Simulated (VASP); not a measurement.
A cell of TiAl (L1_0) near equilibrium:

```
CELL_PARAMETERS angstrom
      2.82335     0.00000     0.00000
      0.00000     2.82335     0.00000
      0.00000     0.00000     4.05982
ATOMIC_POSITIONS crystal
  Ti 0.00000 0.00000 0.00000
  Al 0.50000 0.50000 0.50000
```

Computed with PBE GGA, VASP's PBE PAW potentials (set 64) (plane waves; VASP 6.6.1).

```csv
run,ΔE (meV/atom),σxx,σyy,σzz,"largest shear component, with its sign (GPa)",largest force (eV/Å)
as it is,0.0,0.27,0.27,0.24,0.00,0.000
after one change,3.2,-3.59,-0.87,-1.30,0.00,0.000
```
Stress is in GPa, positive when the cell is compressed.

Question: Name the change that produced these shifts.
A) isotropic strain of -1.0 %
B) atom 2 (Al) moved by 0.025 Å along y
C) isotropic strain of +4.0 %
D) uniaxial strain of +2.0 % along x

Answer: D, uniaxial strain of +2.0 % along x

The compound is TiAl in the L1_0 structure. The electron count is odd and the run is not spin-polarised, which forces a metal.
